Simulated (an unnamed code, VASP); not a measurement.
# Cross-check of Te2Mo (bilayer of 2H-MoTe2 monolayer) between VASP and the unnamed code

Wanted: the spread between two codes on one cell, functional and k mesh.

Program: the unnamed code. Level of theory: plane waves, with VASP 6.6.1 beside it; band structure at PBE with D3(BJ) and single point at PBE with D3(BJ). Results are calculated unless marked as measured.

## Step 1: The structure

The cell holds 6 atoms: 2 Mo and 4 Te. Cell: a = 3.497 Å, b = 3.497 Å, c = 27.360 Å, α = 90.0°, β = 90.0°, γ = 120.0°. As first built, before any earlier steps moved the atoms (in the runner's words): upper sheet turned by 180 degrees, shifted by (0.00, 0.00). Vacuum lies along c.

As a file:

```cif
data_structure
_symmetry_space_group_name_H-M 'P 1'
_symmetry_Int_Tables_number 1
_cell_length_a 3.4973
_cell_length_b 3.4973
_cell_length_c 27.3602
_cell_angle_alpha 90.000
_cell_angle_beta 90.000
_cell_angle_gamma 120.000
_cell_volume 289.82
loop_
_atom_site_label
_atom_site_type_symbol
_atom_site_fract_x
_atom_site_fract_y
_atom_site_fract_z
_atom_site_occupancy
Mo1 Mo 0.33333 0.66667 0.37490 1
Mo2 Mo 0.66667 0.33333 0.62510 1
Te3 Te 0.66667 0.33333 0.30862 1
Te4 Te 0.66667 0.33333 0.44123 1
Te5 Te 0.33333 0.66667 0.55877 1
Te6 Te 0.33333 0.66667 0.69138 1
```

## Step 2: VASP: band structure, PBE with D3(BJ)

The same path points are solved in both programs, so levels can be compared one by one.

Lines of VASP's logs that name or quote its potential files are left out.

File INCAR:

```
SYSTEM = Te2Mo
PREC = Normal
ENCUT = 350
EDIFF = 1E-06
NELM = 120
ISMEAR = 0
SIGMA = 0.03
LREAL = .FALSE.
ALGO = Fast
GGA = PE
IVDW = 12
NBANDS = 24
LASPH = .TRUE.
LORBIT = 11
LWAVE = .FALSE.
LCHARG = .FALSE.
KPAR = 4
IDIPOL = 3
LDIPOL = .TRUE.
DIPOL = 0.5 0.5 0.5
LVHAR = .TRUE.
LVACPOTAV = .TRUE.
NEDOS = 1500
```

File POSCAR:

```
Te2Mo
1.0
    3.4973337266      0.0000000000      0.0000000000
   -1.7486668633      3.0287798527      0.0000000000
    0.0000000000      0.0000000000     27.3602129336
Mo Te
2 4
Direct
    0.3333333300      0.6666666700      0.3748996909
    0.6666666700      0.3333333300      0.6251003091
    0.6666666700      0.3333333300      0.3086163688
    0.6666666700      0.3333333300      0.4412322725
    0.3333333300      0.6666666700      0.5587677275
    0.3333333300      0.6666666700      0.6913836312
```

File KPOINTS:

```
Automatic mesh
0
Gamma
12 12 1
0 0 0
```

File KPOINTS_OPT:

```
Line mode
14
Line-mode
Reciprocal
  0.00000000   0.00000000   0.00000000 GAMMA
  0.50000000   0.00000000   0.00000000 M

  0.50000000   0.00000000   0.00000000 M
  0.33333333   0.33333333   0.00000000 K

  0.33333333   0.33333333   0.00000000 K
  0.00000000   0.00000000   0.00000000 GAMMA
```

Potentials, in the order of the species: Mo and Te (PBE family, release 64).

Command:

```sh
$ mpirun -np 4 vasp_std
```

Numbers of over 12 decimals in the logs are rounded to 6 here.

What it wrote:

```text
[banner, memory and clock lines left out]
running    4 mpi-ranks, on    1 nodes
 distrk:  each k-point on    1 cores,    4 groups
 distr:  one band on    1 cores,    1 groups

 POSCAR found type information on POSCAR MoTe
 POSCAR found :  2 types and       6 ions
 LDA part: xc-table for (Slater+PW92), standard interpolation
 POSCAR, INCAR and KPOINTS ok, starting setup
 FFT: planning ... GRIDC
 FFT: planning ... GRID_SOFT
 FFT: planning ... GRID
 WAVECAR not read
 entering main loop
       N       E                     dE             d eps       ncg     rms          rms(c)
DAV:   1     0.188046578548E+03    0.18805E+03   -0.10476E+04   912   0.849E+02
DAV:   2    -0.198377923212E+02   -0.20788E+03   -0.20225E+03  1368   0.183E+02
DAV:   3    -0.366961017144E+02   -0.16858E+02   -0.16683E+02  1184   0.583E+01
DAV:   4    -0.373323532924E+02   -0.63625E+00   -0.63353E+00  1448   0.124E+01
DAV:   5    -0.373428770408E+02   -0.10524E-01   -0.10519E-01  1272   0.176E+00    0.226E+01
RMM:   6    -0.364007747107E+02    0.94210E+00   -0.43249E+00   944   0.894E+00    0.917E+00
RMM:   7    -0.361746183034E+02    0.22616E+00   -0.24599E+00   941   0.613E+00    0.578E+00
RMM:   8    -0.359756670649E+02    0.19895E+00   -0.88212E-01   933   0.487E+00    0.959E-01
RMM:   9    -0.359848395214E+02   -0.91725E-02   -0.16706E-01  1099   0.189E+00    0.431E-01
RMM:  10    -0.359831781223E+02    0.16614E-02   -0.23427E-02  1231   0.629E-01    0.366E-01
RMM:  11    -0.359822390842E+02    0.93904E-03   -0.94568E-03  1065   0.444E-01    0.267E-01
RMM:  12    -0.359824647912E+02   -0.22571E-03   -0.35965E-03  1160   0.245E-01    0.160E-01
RMM:  13    -0.359820372035E+02    0.42759E-03   -0.76668E-04  1090   0.149E-01    0.568E-02
RMM:  14    -0.359820193617E+02    0.17842E-04   -0.86377E-04  1123   0.120E-01    0.260E-02
[...]
RMM:  19    -0.359822937650E+02   -0.65971E-05   -0.98200E-06  1022   0.144E-02    0.397E-03
RMM:  20    -0.359823081099E+02   -0.14345E-04   -0.86348E-06  1037   0.109E-02    0.479E-03
RMM:  21    -0.359823137653E+02   -0.56555E-05   -0.10996E-06   688   0.606E-03    0.212E-03
RMM:  22    -0.359823169833E+02   -0.32179E-05   -0.91297E-07   694   0.356E-03    0.668E-04
RMM:  23    -0.359823229324E+02   -0.59491E-05   -0.49004E-07   628   0.269E-03    0.110E-03
RMM:  24    -0.359823240989E+02   -0.11665E-05   -0.12153E-07   475   0.189E-03    0.867E-04
RMM:  25    -0.359823255496E+02   -0.14506E-05   -0.68963E-08   324   0.129E-03    0.606E-04
RMM:  26    -0.359823258894E+02   -0.33981E-06   -0.36906E-08   263   0.121E-03
|                                                                             |
|           W    W    AA    RRRRR   N    N  II  N    N   GGGG   !!!           |
|           W    W   A  A   R    R  NN   N  II  NN   N  G    G  !!!           |
|           W    W  A    A  R    R  N N  N  II  N N  N  G       !!!           |
|           W WW W  AAAAAA  RRRRR   N  N N  II  N  N N  G  GGG   !            |
|           WW  WW  A    A  R   R   N   NN  II  N   NN  G    G                |
|           W    W  A    A  R    R  N    N  II  N    N   GGGG   !!!           |
|                                                                             |
|     Did not find any points to average over, which means that no vacuum     |
|     field-free region was found. Please increase the size of  your cell     |
|     in the dimension of the dipole correction to obtain accurate            |
|     workfunction values.                                                    |
|                                                                             |

   1 F= -.38839638E+02 E0= -.38839638E+02  d E =-.107709E-10
 Start KPOINTS_OPT (optional k-point list driver)
k-point batch [1-19\42]
       N       E                     dE             ncg
DAV:   1     0.199484826472E+04   -0.93755E+04      912
DAV:   2    -0.179905522892E+04   -0.37939E+04     1360
DAV:   3    -0.213778697919E+04   -0.33873E+03     1200
DAV:   4    -0.215078898406E+04   -0.13002E+02     1448
DAV:   5    -0.215101816373E+04   -0.22918E+00     1264
DAV:   6    -0.215102554503E+04   -0.73813E-02     1464
DAV:   7    -0.215102572003E+04   -0.17501E-03     1288
DAV:   8    -0.215102572633E+04   -0.62977E-05     1128
DAV:   9    -0.215102572667E+04   -0.33603E-06      840
[...]
k-point batch [39-42\42]
       N       E                     dE             ncg
DAV:   1     0.133410471721E+05    0.28678E+03      192
DAV:   2     0.125763495255E+05   -0.76470E+03      288
DAV:   3     0.125007506627E+05   -0.75599E+02      248
DAV:   4     0.124974398117E+05   -0.33109E+01      304
DAV:   5     0.124973627744E+05   -0.77037E-01      280
DAV:   6     0.124973598121E+05   -0.29622E-02      320
DAV:   7     0.124973597302E+05   -0.81916E-04      272
DAV:   8     0.124973597268E+05   -0.34406E-05      288
DAV:   9     0.124973597267E+05   -0.10385E-06      168
```

Hardware: 4 MPI ranks of Intel Xeon Platinum 8259CL at 2.50GHz (Skylake/Cascade Lake), shared host.

From OUTCAR (step 2):

```text
ion  position               nearest neighbor table
   1  0.333  0.667  0.375-   3 2.71   3 2.71   3 2.71   4 2.71   4 2.71   4 2.71
   2  0.667  0.333  0.625-   6 2.71   6 2.71   6 2.71   5 2.71   5 2.71   5 2.71
   3  0.667  0.333  0.309-   1 2.71   1 2.71   1 2.71   4 3.63
   4  0.667  0.333  0.441-   1 2.71   1 2.71   1 2.71   3 3.63
   5  0.333  0.667  0.559-   2 2.71   2 2.71   2 2.71   6 3.63
   6  0.333  0.667  0.691-   2 2.71   2 2.71   2 2.71   5 3.63

  LATTYP: Found a hexagonal cell.
 ALAT       =     3.4973337266
 C/A-ratio  =     7.8231633217

 Subroutine GETGRP returns: Found 12 space group operations
 (whereof 12 operations were pure point group operations)

The static configuration has the point symmetry D_3d.

 Found     19 irreducible k-points:

   k-points           NKPTS =     19   k-points in BZ     NKDIM =     19   number of bands    NBANDS=     24

   dimension x,y,z NGX =    16 NGY =   16 NGZ =  126
   dimension x,y,z NGXF=    32 NGYF=   32 NGZF=  252

   ENCUT  =  350.0 eV  25.72 Ry    5.07 a.u.   5.33  5.33 41.74*2*pi/ulx,y,z

   NELECT =      36.0000    total number of electrons

 k-points in reciprocal lattice and weights: Automatic mesh
   0.00000000  0.00000000  0.00000000       0.007
   0.08333333  0.00000000  0.00000000       0.042
   0.16666667  0.00000000  0.00000000       0.042
   0.25000000  0.00000000  0.00000000       0.042
   0.33333333  0.00000000  0.00000000       0.042
   0.41666667  0.00000000  0.00000000       0.042
   0.50000000  0.00000000  0.00000000       0.021
   0.08333333  0.08333333  0.00000000       0.042
   0.16666667  0.08333333  0.00000000       0.083
[...]
0.33333333  0.25000000  0.00000000       0.083
   0.33333333  0.33333333  0.00000000       0.014

 dipolmoment           0.000000      0.000000      0.000000 electrons x Angstroem

 average (electrostatic) potential at core
       1 -42.0103       2 -42.0103       3 -92.9882       4 -93.0133       5 -93.0133
       6 -92.9882

 E-fermi :   1.4612

 k-point     1 :       0.0000    0.0000    0.0000
  band No.  band energies     occupation
    ...
     14       0.3255      2.00000
     15       0.3491      2.00000
     16       0.3491      2.00000
     17       0.4419      2.00000
     18       1.3405      2.00000
     19       4.3225      0.00000
     20       4.3228      0.00000
     21       4.4450      0.00000
     22       4.4475      0.00000
     23       4.6144      0.00000
    ...

 k-point     2 :       0.0833    0.0000    0.0000
  band No.  band energies     occupation
    ...
     14       0.2213      2.00000
     15       0.2995      2.00000
     16       0.4444      2.00000
     17       0.4983      2.00000
     18       1.3014      2.00000
     19       3.9288      0.00000
     20       4.0189      0.00000
     21       4.0964      0.00000
     22       4.1817      0.00000
     23       4.2606      0.00000
    ...

 k-point     3 :       0.1667    0.0000    0.0000
  band No.  band energies     occupation
    ...
     14      -0.0891      2.00000
     15       0.1451      2.00000
     16       0.4209      2.00000
     17       0.4698      2.00000
     18       0.9656      2.00000
     19       3.1833      0.00000
     20       3.2980      0.00000
     21       3.4455      0.00000
     22       3.6052      0.00000
     23       3.8074      0.00000
    ...

 Edisp (eV)   -2.85731

  Total      -0.16556    -0.16556    -0.14180     0.00000    -0.00000     0.00000
  in kB      -0.91525    -0.91525    -0.78393     0.00000    -0.00000     0.00000
  external pressure =       -0.87 kB  Pullay stress =        0.00 kB

  energy-cutoff  :      350.00
  volume of cell :      289.82
      direct lattice vectors                 reciprocal lattice vectors
     3.497333727  0.000000000  0.000000000     0.285932107  0.165082979  0.000000000
    -1.748666863  3.028779853  0.000000000     0.000000000  0.330165957  0.000000000
     0.000000000  0.000000000 27.360212934     0.000000000  0.000000000  0.036549423

 POSITION                                       TOTAL-FORCE (eV/Angst)
 -----------------------------------------------------------------------------------
     -0.00000      2.01919     10.25734         0.000000     -0.000000     -0.007154
      1.74867      1.00959     17.10288        -0.000000      0.000000      0.007154
      1.74867      1.00959      8.44381        -0.000000      0.000000      0.003647
      1.74867      1.00959     12.07221        -0.000000      0.000000      0.004849
     -0.00000      2.01919     15.28800         0.000000      0.000000     -0.004849
     -0.00000      2.01919     18.91640         0.000000      0.000000     -0.003647
 -----------------------------------------------------------------------------------
    total drift:                                0.000000     -0.000000     -0.000000

  FREE ENERGIE OF THE ION-ELECTRON SYSTEM (eV)
  ---------------------------------------------------
  free  energy   TOTEN  =       -38.8396375484 eV

  energy  without entropy=      -38.8396375484  energy(sigma->0) =      -38.83963755

 vacuum level on the upper side and lower side of the slab         6.012         6.012

 total charge
# of ion       s       p       d       tot
------------------------------------------
    1        0.362   0.444   4.394   5.200
    2        0.362   0.444   4.394   5.200
    3        1.385   1.982   0.062   3.429
    4        1.388   1.976   0.066   3.429
    5        1.388   1.976   0.066   3.429
    6        1.385   1.982   0.062   3.429
--------------------------------------------------
tot          6.268   8.803   9.045  24.115

[... 3 further parts left out ...]
```

This run has no spin polarisation, so a moment on Mo, if there is one, isn't seen. The data set Mo keeps the semicore shell frozen, which is cheaper and a little less accurate.

(Part 1 of 2 ends here.)

[Lines on the potential files, build, host, timing and source positions are cut from VASP's logs without a mark.]

[Logs are printed without paths, hosts, clocks, repeated set-up lines and the standing remarks that a program may print on its own settings, such as how far it seeks lower states.]

[Hosts, paths, dates, database ids (printed as entryN), source tags and the programs' standing remarks are cut or masked in the printed files.]
